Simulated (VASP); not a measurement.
Output of a VASP run:

File OSZICAR:
```
...
DAV:   8    -0.231093608623E+02    0.79992E-01   -0.17362E+00  4506   0.105E+01    0.164E+00
DAV:   9    -0.230765472956E+02    0.32814E-01   -0.16365E-01  4226   0.345E+00    0.720E-01
DAV:  10    -0.230720221932E+02    0.45251E-02   -0.58469E-02  4520   0.188E+00    0.228E-01
DAV:  11    -0.230723752132E+02   -0.35302E-03   -0.17245E-03  4626   0.342E-01    0.124E-01
DAV:  12    -0.230726107334E+02   -0.23552E-03   -0.33516E-03  4994   0.401E-01    0.947E-02
DAV:  13    -0.230725699168E+02    0.40817E-04   -0.72356E-04  4458   0.203E-01    0.452E-02
DAV:  14    -0.230726259744E+02   -0.56058E-04   -0.12040E-04  4860   0.592E-02    0.357E-02
DAV:  15    -0.230727011511E+02   -0.75177E-04   -0.21852E-04  4899   0.777E-02    0.267E-02
DAV:  16    -0.230727433456E+02   -0.42194E-04   -0.16431E-04  4945   0.620E-02    0.192E-02
DAV:  17    -0.230727711045E+02   -0.27759E-04   -0.27297E-04  5034   0.793E-02    0.675E-03
DAV:  18    -0.230727758761E+02   -0.47716E-05   -0.32352E-05  4944   0.295E-02    0.412E-03
DAV:  19    -0.230727765965E+02   -0.72041E-06   -0.26442E-06  3069   0.932E-03
   1 F= -.23072777E+02 E0= -.23072866E+02  d E =-.230728E+02  mag=     0.0004
       N       E                     dE             d eps       ncg     rms          rms(c)
DAV:   1    -0.230858147161E+02   -0.13039E-01   -0.31340E-01  4289   0.699E+00    0.916E-01
DAV:   2    -0.230774773343E+02    0.83374E-02   -0.87542E-02  4111   0.311E+00    0.325E-01
DAV:   3    -0.230744993070E+02    0.29780E-02   -0.28131E-02  4040   0.120E+00    0.207E-01
DAV:   4    -0.230739128680E+02    0.58644E-03   -0.53419E-03  4624   0.647E-01    0.803E-02
DAV:   5    -0.230740378744E+02   -0.12501E-03   -0.57013E-04  4491   0.163E-01    0.464E-02
DAV:   6    -0.230741012101E+02   -0.63336E-04   -0.16341E-04  5688   0.687E-02    0.196E-02
DAV:   7    -0.230741105573E+02   -0.93472E-05   -0.15133E-05  4030   0.282E-02    0.417E-03
DAV:   8    -0.230741110759E+02   -0.51859E-06   -0.44382E-06  4197   0.109E-02
   2 F= -.23074111E+02 E0= -.23074161E+02  d E =-.133448E-02  mag=     0.0001
       N       E                     dE             d eps       ncg     rms          rms(c)
DAV:   1    -0.230746200290E+02   -0.50947E-03   -0.13035E-02  4294   0.143E+00    0.187E-01
DAV:   2    -0.230742768013E+02    0.34323E-03   -0.37342E-03  4093   0.641E-01    0.665E-02
DAV:   3    -0.230741493792E+02    0.12742E-03   -0.11668E-03  4058   0.246E-01    0.412E-02
DAV:   4    -0.230741269414E+02    0.22438E-04   -0.21540E-04  4603   0.129E-01    0.164E-02
DAV:   5    -0.230741331086E+02   -0.61673E-05   -0.23489E-05  4500   0.327E-02    0.952E-03
DAV:   6    -0.230741363994E+02   -0.32907E-05   -0.67616E-06  4247   0.144E-02    0.380E-03
DAV:   7    -0.230741370105E+02   -0.61115E-06   -0.73974E-07  1872   0.611E-03
   3 F= -.23074137E+02 E0= -.23074177E+02  d E =-.136041E-02  mag=     0.0000
       N       E                     dE             d eps       ncg     rms          rms(c)
DAV:   1    -0.230753131758E+02   -0.11768E-02   -0.53816E-02  3656   0.276E+00    0.227E-01
DAV:   2    -0.230747317081E+02    0.58147E-03   -0.65107E-03  3658   0.714E-01    0.120E-01
DAV:   3    -0.230745333714E+02    0.19834E-03   -0.19262E-03  4148   0.350E-01    0.753E-02
DAV:   4    -0.230744457164E+02    0.87655E-04   -0.44573E-04  5414   0.170E-01    0.152E-02
DAV:   5    -0.230744458086E+02   -0.92230E-07   -0.28803E-05  3945   0.379E-02    0.110E-02
DAV:   6    -0.230744453154E+02    0.49324E-06   -0.41329E-06  4402   0.144E-02
   4 F= -.23074445E+02 E0= -.23074450E+02  d E =-.308305E-03  mag=     0.0000
```

OUTCAR:
```
------------------------ aborting loop because EDIFF is reached ----------------------------------------
  FORCE on cell =-STRESS in cart. coord.  units (eV):
  Direction    XX          YY          ZZ          XY          YZ          ZX
  --------------------------------------------------------------------------------------
  Total        0.0164893      0.0164893      0.0130789     -0.0000000     -0.0000000     -0.0000000
  in kB        0.3733848      0.3733849      0.2961595     -0.0000000     -0.0000000     -0.0000000
  external PRESSURE =       0.3476430 kB  Pullay stress =       0.0000000 kB
  volume of cell :       70.75
      direct lattice vectors                 reciprocal lattice vectors
     3.560792913  0.000000000 -0.000000000     0.280836326  0.162140915 -0.000000000
    -1.780396457  3.083737377  0.000000000    -0.000000000  0.324281830 -0.000000000
    -0.000000000  0.000000000  6.443647816     0.000000000 -0.000000000  0.155191598
  FREE ENERGIE OF THE ION-ELECTRON SYSTEM (eV)
  ---------------------------------------------------
  free  energy   TOTEN  =       -23.0744453154 eV

  energy  without entropy=      -23.0744586509  energy(sigma->0) =      -23.07444976

 total charge

# of ion       s       p       d       tot
------------------------------------------
    1        2.014   0.056   0.000   2.070
    2        2.165   6.138   1.898  10.201
    3        1.445   2.446   0.036   3.927
    4        1.445   2.446   0.036   3.927
--------------------------------------------------
tot          7.070  11.085   1.970  20.126

 magnetization (x)

# of ion       s       p       d       tot
------------------------------------------
    1       -0.000  -0.000   0.000  -0.000
    2        0.000   0.000   0.000   0.000
    3       -0.000  -0.000   0.000  -0.000
    4       -0.000  -0.000   0.000  -0.000
--------------------------------------------------
tot          0.000  -0.000   0.000   0.000

 reached required accuracy - stopping structural energy minimisation
```
(Selected blocks of OUTCAR.)

**POSCAR**
```
LiTiSe2
1
    3.5798105709     0.0000000000     0.0000000000
   -1.7899052855     3.1002071555    -0.0000000000
   -0.0000000000     0.0000000000     6.4248869684
Li Ti Se
1 1 2
Direct
  0.0000000000   1.0000000000   0.5000000000
  0.0000000000   1.0000000000   0.0000000000
  0.3333330000   0.6666670000   0.2398556072
  0.6666670000   0.3333330000   0.7601443928
```

Task: Reconstruct the remaining input files.

Result: One answer among several that fit: the input of the run itself, PBEsol GGA, plane waves, VASP's PBE PAW potentials (set 64).

KPOINTS:
```
Automatic mesh
0
Gamma
9 9 5
0 0 0
```

INCAR:
```
ALGO=Normal
EDIFF=1E-6
EDIFFG=-0.02
ENCUT=520
GGA=PS
IBRION=2
ISIF=3
ISMEAR=1
ISPIN=2
LASPH=.True.
LCHARG=.False.
LMAXMIX=4
LORBIT=10
LREAL=.False.
LWAVE=.False.
NELM=100
NSW=60
PREC=Accurate
SIGMA=0.1
SYSTEM=LiTiSe2
```

POTCAR, in this order: Li_sv Ti_sv Se (PBE.64 set). Program: vasp_std. The INCAR's line for the spin-polarised start is left out here.

The run has a spin-polarised start.

The structure comes from a computed database's LiTiSe2 entry (P-3m1); how it stands against other phases isn't given here. This run relaxes it. Symmetry was kept, so distortions that lower it aren't found. The start is the result of an earlier pass.
